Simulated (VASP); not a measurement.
Calculation: HSE06 screened hybrid, VASP's PBE PAW potentials (set 64) (plane waves; VASP).

The input files of a VASP run:

**KPOINTS**
```
K-points
0
gamma
1 1 1
0 0 0
```

### POSCAR
```
GaZn35O36
1
    4.9323206973    -8.5430314063     0.0000000000
    4.9323206973     8.5430314063     0.0000000000
    0.0000000000     0.0000000000    10.5847754337
Zn O Ga
35 36 1
Direct
  0.2219083770   0.1104983702   0.2499559722
  0.1110527963   0.2219388931   0.0008474587
  0.2220002732   0.1105979941   0.7514360435
  0.1092640228   0.2187553619   0.5013194152
  0.2215179721   0.4441461083   0.2478540418
  0.1109833634   0.5557991586   0.0008356567
  0.2190137076   0.4428900530   0.7516889087
  0.1091191648   0.5572120181   0.5013727552
  0.2219102133   0.7780564537   0.2499675340
  0.1111319013   0.8889039481   0.0005096306
  0.2220571146   0.7781259261   0.7514930382
  0.1109190359   0.8887476578   0.5007573288
  0.5561919299   0.1114140760   0.2496401948
  0.4443299890   0.2220173491   0.0009308576
  0.5557153252   0.1111572229   0.7513489668
  0.4424827126   0.2185530786   0.5014324141
  0.5557133129   0.4440705446   0.2479474170
  0.4444825138   0.5555969371   0.0012863441
  0.5570116557   0.4429068776   0.7515968151
  0.5557910182   0.7782625834   0.2479826643
  0.4443566172   0.8889571603   0.0009523212
  0.5570095551   0.7806935285   0.7515618508
  0.4424705415   0.8904167028   0.5014279158
  0.8885686136   0.1113746403   0.2496355544
  0.7778095341   0.2222491643   0.0002969723
  0.8888344452   0.1110941931   0.7512560001
  0.7776958304   0.2221273594   0.5017667614
  0.8885168136   0.4438356767   0.2495974300
  0.7779615163   0.5556965020   0.0009501254
  0.8888189841   0.4444083134   0.7512301310
  0.7808759421   0.5571718319   0.5013792305
  0.8895054649   0.7780369963   0.2499960725
  0.7779740730   0.8889257772   0.0009365991
  0.8894233668   0.7780301278   0.7515510859
  0.7808916993   0.8903068334   0.5014257245
  0.2222397643   0.1113669695   0.4397008978
  0.1113032262   0.2227093514   0.1910729334
  0.2224263474   0.1113881248   0.9404611147
  0.1115225415   0.2225735668   0.6897003133
  0.2316171184   0.4492608101   0.4426794207
  0.1112304242   0.5552770063   0.1910409261
  0.2230827490   0.4449112953   0.9395851846
  0.1114770907   0.5557158824   0.6897299812
  0.2222479608   0.7774852478   0.4397025041
  0.1110919362   0.8888751407   0.1901359267
  0.2224636311   0.7777134338   0.9404984394
  0.1110955033   0.8888749195   0.6899101240
  0.5558674718   0.1111847874   0.4397750496
  0.4447108722   0.2226903220   0.1911108660
  0.5552806318   0.1109339115   0.9404630668
  0.4444121554   0.2225099640   0.6897668840
  0.5504232748   0.4489852661   0.4427973448
  0.4443425514   0.5554851705   0.1915851055
  0.5551256380   0.4448745439   0.9395070706
  0.4442882477   0.5554558819   0.6810173265
  0.5504265405   0.7679046337   0.4428148028
  0.4447279227   0.8886360628   0.1911740865
  0.5551339888   0.7768966571   0.9394738634
  0.4444225853   0.8885167571   0.6897619708
  0.8884802255   0.1110728561   0.4397860558
  0.7777917490   0.2222287377   0.1899682711
  0.8890179794   0.1109150061   0.9404174941
  0.7778120689   0.2222459602   0.6906080832
  0.8883893622   0.4439042984   0.4397497067
  0.7771313450   0.5552196795   0.1911424013
  0.8889973604   0.4447459344   0.9403788136
  0.7773631869   0.5556621117   0.6897369493
  0.8883458935   0.7774513272   0.4397167155
  0.7772061003   0.8885938894   0.1911619979
  0.8886142706   0.7776147142   0.9405435457
  0.7774061038   0.8884173330   0.6897818063
  0.4441467840   0.5553310265   0.5000277238
```

### INCAR
```
AEXX = 0.25
ALGO = Normal
EDIFF = 1E-5
ENCUT = 400
GGA = PE
HFSCREEN = 0.2
ISIF = 0
ISMEAR = 0
ISPIN = 2
ISYM = 0
LASPH = .TRUE.
LCHARG = .FALSE.
LHFCALC = .TRUE.
LMAXMIX = 4
LORBIT = 10
LREAL = Auto
LWAVE = .FALSE.
MAGMOM = 72*0.0139
NELM = 50
NELMIN = 4
NUPDOWN = 1
PREC = Normal
PRECFOCK = Fast
SIGMA = 0.05
SYSTEM = GaZn35O36
```

POTCAR, in this order: Zn O Ga (PBE.64 set). Program: vasp_gam. Read from the step before: WAVECAR.

Output of the run:

### OUTCAR
```
 ion  position               nearest neighbor table
   1  0.222  0.110  0.250-  45 2.00  49 2.00  37 2.00  36 2.01
   2  0.111  0.222  0.001-  38 2.00  62 2.00  42 2.01  37 2.01
   3  0.222  0.111  0.751-  38 2.00  47 2.00  51 2.01  39 2.01
   4  0.109  0.219  0.501-  36 1.99  39 1.99  60 2.00  40 2.07
   5  0.222  0.444  0.248-  41 1.98  37 1.98  53 1.99  40 2.06
   6  0.111  0.556  0.001-  46 2.00  66 2.00  42 2.01  41 2.01
   7  0.219  0.443  0.752-  42 1.99  39 1.99  43 1.99  55 2.06
   8  0.109  0.557  0.501-  44 1.99  43 1.99  64 2.00  40 2.07
   9  0.222  0.778  0.250-  45 2.00  57 2.00  41 2.00  44 2.01
  10  0.111  0.889  0.001-  70 2.00  38 2.00  46 2.00  45 2.01
  11  0.222  0.778  0.751-  46 2.00  47 2.00  59 2.01  43 2.01
  12  0.111  0.889  0.501-  47 2.00  68 2.01  44 2.01  36 2.01
  13  0.556  0.111  0.250-  61 2.00  57 2.00  49 2.00  48 2.01
  14  0.444  0.222  0.001-  38 2.00  50 2.00  54 2.01  49 2.01
  15  0.556  0.111  0.751-  50 2.00  63 2.00  59 2.01  51 2.01
  16  0.442  0.219  0.501-  36 1.99  51 1.99  48 2.00  52 2.07
  17  0.556  0.444  0.248-  49 1.98  65 1.98  53 1.99  52 2.06
  18  0.444  0.556  0.001-  58 2.00  54 2.00  42 2.00  53 2.01
  19  0.557  0.443  0.752-  54 1.99  67 1.99  51 1.99  55 2.06
  20  0.556  0.778  0.248-  69 1.98  57 1.99  53 1.99  56 2.06
  21  0.444  0.889  0.001-  46 2.00  50 2.00  58 2.01  57 2.01
  22  0.557  0.781  0.752-  58 1.99  71 1.99  59 1.99  55 2.06
  23  0.442  0.890  0.501-  44 1.99  59 1.99  48 2.00  56 2.07
  24  0.889  0.111  0.250-  61 2.00  37 2.00  69 2.00  60 2.01
  25  0.778  0.222  0.000-  50 2.00  66 2.00  62 2.00  61 2.01
  26  0.889  0.111  0.751-  62 2.00  63 2.00  71 2.01  39 2.01
  27  0.778  0.222  0.502-  63 2.00  64 2.01  48 2.01  60 2.01
  28  0.889  0.444  0.250-  61 2.00  41 2.00  65 2.00  64 2.01
  29  0.778  0.556  0.001-  70 2.00  66 2.00  54 2.01  65 2.01
  30  0.889  0.444  0.751-  66 2.00  63 2.00  43 2.01  67 2.01
  31  0.781  0.557  0.501-  68 1.99  67 1.99  64 2.00  52 2.07
  32  0.890  0.778  0.250-  45 2.00  65 2.00  69 2.00  68 2.01
  33  0.778  0.889  0.001-  70 2.00  62 2.00  58 2.01  69 2.01
  34  0.889  0.778  0.752-  70 2.00  47 2.00  67 2.01  71 2.01
  35  0.781  0.890  0.501-  68 1.99  71 1.99  60 2.00  56 2.07
  36  0.222  0.111  0.440-  16 1.99   4 1.99   1 2.01  12 2.01
  37  0.111  0.223  0.191-   5 1.98  24 2.00   1 2.00   2 2.01
  38  0.222  0.111  0.940-   2 2.00   3 2.00  14 2.00  10 2.00
  39  0.112  0.223  0.690-   7 1.99   4 1.99   3 2.01  26 2.01
  40  0.232  0.449  0.443-  72 1.91   5 2.06   8 2.07   4 2.07
  41  0.111  0.555  0.191-   5 1.98  28 2.00   9 2.00   6 2.01
  42  0.223  0.445  0.940-   7 1.99  18 2.00   2 2.01   6 2.01
  43  0.111  0.556  0.690-   7 1.99   8 1.99  11 2.01  30 2.01
  44  0.222  0.777  0.440-  23 1.99   8 1.99   9 2.01  12 2.01
  45  0.111  0.889  0.190-  32 2.00   1 2.00   9 2.00  10 2.01
  46  0.222  0.778  0.940-   6 2.00  11 2.00  21 2.00  10 2.00
  47  0.111  0.889  0.690-  12 2.00  34 2.00   3 2.00  11 2.00
  48  0.556  0.111  0.440-  16 2.00  23 2.00  27 2.01  13 2.01
  49  0.445  0.223  0.191-  17 1.98  13 2.00   1 2.00  14 2.01
  50  0.555  0.111  0.940-  21 2.00  15 2.00  14 2.00  25 2.00
  51  0.444  0.223  0.690-  19 1.99  16 1.99   3 2.01  15 2.01
  52  0.550  0.449  0.443-  72 1.91  17 2.06  31 2.07  16 2.07
  53  0.444  0.555  0.192-  17 1.99   5 1.99  20 1.99  18 2.01
  54  0.555  0.445  0.940-  19 1.99  18 2.00  29 2.01  14 2.01
  55  0.444  0.555  0.681-  72 1.92  22 2.06  19 2.06   7 2.06
  56  0.550  0.768  0.443-  72 1.91  20 2.06  35 2.07  23 2.07
  57  0.445  0.889  0.191-  20 1.99  13 2.00   9 2.00  21 2.01
  58  0.555  0.777  0.939-  22 1.99  18 2.00  33 2.01  21 2.01
  59  0.444  0.889  0.690-  22 1.99  23 1.99  11 2.01  15 2.01
  60  0.888  0.111  0.440-   4 2.00  35 2.00  27 2.01  24 2.01
  61  0.778  0.222  0.190-  28 2.00  13 2.00  24 2.00  25 2.01
  62  0.889  0.111  0.940-  33 2.00   2 2.00  26 2.00  25 2.00
  63  0.778  0.222  0.691-  27 2.00  15 2.00  30 2.00  26 2.00
  64  0.888  0.444  0.440-   8 2.00  31 2.00  27 2.01  28 2.01
  65  0.777  0.555  0.191-  17 1.98  28 2.00  32 2.00  29 2.01
  66  0.889  0.445  0.940-   6 2.00  29 2.00  30 2.00  25 2.00
  67  0.777  0.556  0.690-  19 1.99  31 1.99  34 2.01  30 2.01
  68  0.888  0.777  0.440-  31 1.99  35 1.99  32 2.01  12 2.01
  69  0.777  0.889  0.191-  20 1.98  24 2.00  32 2.00  33 2.01
  70  0.889  0.778  0.941-  34 2.00  29 2.00  33 2.00  10 2.00
  71  0.777  0.888  0.690-  22 1.99  35 1.99  34 2.01  26 2.01
  72  0.444  0.555  0.500-  56 1.91  40 1.91  52 1.91  55 1.92
 Subroutine IBZKPT returns following result:
 Found      1 irreducible k-points:
...
```

OSZICAR:
```
       N       E                     dE             d eps       ncg     rms          rms(c)
DAV:   1    -0.412457304698E+03   -0.41246E+03   -0.23593E+01  1908   0.435E+01    0.102E+01
DAV:   2    -0.412322695401E+03    0.13461E+00   -0.11724E+01  1899   0.143E+01    0.363E+00
DAV:   3    -0.412353254861E+03   -0.30559E-01   -0.91442E-01  2010   0.424E+00    0.208E+00
DAV:   4    -0.412356987468E+03   -0.37326E-02   -0.15700E-01  1758   0.984E-01    0.117E+00
DAV:   5    -0.412352223480E+03    0.47640E-02   -0.63602E-03  1974   0.414E-01    0.695E-01
DAV:   6    -0.412350152716E+03    0.20708E-02   -0.14319E-03  2163   0.162E-01    0.411E-01
DAV:   7    -0.412349615101E+03    0.53762E-03   -0.99107E-04  1803   0.754E-02    0.245E-01
DAV:   8    -0.412349426023E+03    0.18908E-03   -0.15198E-04  1722   0.339E-02    0.142E-01
DAV:   9    -0.412349358194E+03    0.67829E-04   -0.51074E-05  1425   0.288E-02    0.830E-02
DAV:  10    -0.412349334268E+03    0.23926E-04   -0.28072E-05  1227   0.150E-02    0.496E-02
DAV:  11    -0.412349324467E+03    0.98019E-05   -0.94352E-06   858   0.120E-02
   1 F= -.41234932E+03 E0= -.41234932E+03  d E =-.111426E-10  mag=     1.0000
```

**OUTCAR**
```
------------------------ aborting loop because EDIFF is reached ----------------------------------------
  volume of cell :      892.02
      direct lattice vectors                 reciprocal lattice vectors
     4.932320697 -8.543031406  0.000000000     0.101372159 -0.058527234  0.000000000
     4.932320697  8.543031406  0.000000000     0.101372159  0.058527234  0.000000000
     0.000000000  0.000000000 10.584775434     0.000000000  0.000000000  0.094475316
  FREE ENERGIE OF THE ION-ELECTRON SYSTEM (eV)
  ---------------------------------------------------
  free  energy   TOTEN  =      -412.3493244665 eV

  energy  without entropy=     -412.3493244665  energy(sigma->0) =     -412.34932447

  exchange ACFDT corr.  =         0.00000000  see jH, gK, PRB 81, 115126

 total charge

# of ion       s       p       d       tot
------------------------------------------
    1        0.414   0.448   9.924  10.785
    2        0.413   0.444   9.922  10.778
    3        0.413   0.445   9.922  10.780
    4        0.413   0.438   9.919  10.770
    5        0.414   0.445   9.922  10.780
    6        0.413   0.444   9.922  10.778
    7        0.413   0.440   9.920  10.773
    8        0.413   0.438   9.919  10.770
    9        0.414   0.448   9.924  10.785
   10        0.413   0.446   9.923  10.782
   11        0.413   0.445   9.922  10.781
   12        0.414   0.445   9.921  10.780
   13        0.414   0.448   9.924  10.786
   14        0.413   0.444   9.922  10.778
   15        0.413   0.444   9.922  10.779
   16        0.413   0.438   9.919  10.770
   17        0.414   0.445   9.922  10.781
   18        0.415   0.448   9.923  10.785
   19        0.413   0.440   9.920  10.773
   20        0.414   0.445   9.922  10.780
   21        0.413   0.444   9.922  10.778
   22        0.413   0.440   9.920  10.774
   23        0.413   0.438   9.919  10.770
   24        0.414   0.448   9.924  10.786
   25        0.413   0.446   9.923  10.782
   26        0.413   0.444   9.921  10.779
   27        0.414   0.447   9.923  10.784
   28        0.414   0.448   9.924  10.786
   29        0.413   0.444   9.922  10.778
   30        0.413   0.444   9.922  10.779
   31        0.413   0.438   9.919  10.770
   32        0.414   0.448   9.924  10.785
   33        0.413   0.444   9.922  10.778
   34        0.413   0.445   9.922  10.781
   35        0.413   0.438   9.919  10.770
   36        1.577   3.494   0.000   5.070
   37        1.576   3.494   0.000   5.070
   38        1.576   3.493   0.000   5.069
   39        1.576   3.493   0.000   5.069
   40        1.581   3.484   0.000   5.066
   41        1.576   3.494   0.000   5.070
   42        1.576   3.491   0.000   5.067
   43        1.576   3.493   0.000   5.069
   44        1.577   3.494   0.000   5.070
   45        1.576   3.495   0.000   5.071
   46        1.576   3.493   0.000   5.069
   47        1.576   3.492   0.000   5.068
   48        1.576   3.491   0.000   5.068
   49        1.576   3.494   0.000   5.070
   50        1.576   3.493   0.000   5.069
   51        1.576   3.493   0.000   5.069
   52        1.581   3.484   0.000   5.066
   53        1.576   3.496   0.000   5.072
   54        1.576   3.491   0.000   5.067
   55        1.581   3.485   0.000   5.065
   56        1.581   3.484   0.000   5.066
   57        1.576   3.494   0.000   5.070
   58        1.576   3.492   0.000   5.067
   59        1.576   3.493   0.000   5.069
   60        1.576   3.491   0.000   5.068
   61        1.576   3.495   0.000   5.071
   62        1.576   3.493   0.000   5.069
   63        1.576   3.493   0.000   5.069
   64        1.576   3.491   0.000   5.068
   65        1.576   3.494   0.000   5.070
   66        1.576   3.493   0.000   5.069
   67        1.576   3.493   0.000   5.069
   68        1.577   3.494   0.000   5.070
   69        1.576   3.494   0.000   5.070
   70        1.576   3.493   0.000   5.069
   71        1.576   3.493   0.000   5.069
   72        0.958   1.284   0.443   2.686
--------------------------------------------------
tot         72.182 142.541 347.698 562.420

 magnetization (x)

# of ion       s       p       d       tot
------------------------------------------
    1        0.009   0.000  -0.001   0.008
    2        0.009   0.000  -0.001   0.009
    3        0.009   0.000  -0.001   0.009
    4        0.010   0.001  -0.001   0.010
    5        0.009   0.000  -0.001   0.009
    6        0.009   0.000  -0.001   0.009
    7        0.010   0.000  -0.001   0.010
    8        0.010   0.001  -0.001   0.010
    9        0.009   0.000  -0.001   0.008
   10        0.008   0.000  -0.001   0.008
   11        0.009   0.000  -0.001   0.009
   12        0.010   0.000  -0.001   0.010
   13        0.009   0.000  -0.001   0.009
...
```
(Selected blocks of OUTCAR.)

The supercell is sampled at Γ alone, which is coarse: total energies, pressure and levels can be off, energies of defects by several tenths of an eV.

The cell is a supercell with a defect, built from ZnO (wurtzite): Ga_Zn. The cell's shape comes from a PBE relaxation.
